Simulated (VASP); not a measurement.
VASP runs on Ti (hcp) share one base input (PBE GGA, plane waves, VASP's PBE PAW potentials (set 64)) and change the settings named in each case.

File POSCAR:
```
Ti
1
    1.5188480000    -2.6014510000     0.0000000000
    1.5188480000     2.6014510000     0.0000000000
    0.0000000000     0.0000000000     4.6580380000
Ti
2
Direct
  0.3333330000   0.6666670000   0.2500000000
  0.6818020000   0.3484680000   0.7500000000
```

KPOINTS:
```
Automatic mesh
0
Gamma
12 12 7
0 0 0
```

INCAR:
```
! general
SYSTEM   =  Ti
PREC     =  Accurate
ENCUT    =  400   ! plane-wave cut-off (eV)
LREAL    =  F
LASPH    =  T

! electronic loop
EDIFF    =  1E-6   ! SCF stop (eV)
NELM     =  100   ! most electronic steps
ALGO     =  Normal   ! blocked Davidson
LMAXMIX  =  4

! smearing
ISMEAR   =  1
SIGMA    =  0.1

! functional
GGA      =  PE   ! PBE

! ions
ISIF     =  2   ! forces and stress, cell fixed

! output
LWAVE    =  F
LCHARG   =  F
```

POTCAR, in this order: Ti_sv (PBE.64 set). Program: vasp_std.

```tsv
change	E(σ→0) (eV/atom)	pressure (GPa)	largest force (eV/Å)	−TS (eV)	plane waves
base run	-7.8047	-6.50	0.078	0.0009	693
ENCUT = 150	-6.2352	-224.23	0.108	0.0030	163
ENCUT = 250	-7.7885	-9.98	0.082	0.0009	340
ENCUT = 350	(withheld)	(withheld)	(withheld)	0.0009	562
ENCUT = 500	-7.8122	-5.87	0.079	0.0009	962
ENCUT = 550	-7.8122	-5.82	0.079	0.0009	1092
ENCUT = 700	-7.8126	-5.82	0.079	0.0009	1576
```

Question: What belongs in the gaps?

Answer: 
- ENCUT = 350, E(σ→0) (eV/atom): -7.7981
- ENCUT = 350, pressure (GPa): -6.53
- ENCUT = 350, largest force (eV/Å): 0.081

Left out are runs that ran out of time, are held back, or changed the cell or the kind of run, fixed moments of cells without a moment, rows past the twelfth, gaps on odd meshes, pressures of charged cells and columns that move by less than the noise.

The compound is Ti in the hcp structure. The cell was not relaxed at this level, it is distorted from the ideal structure.
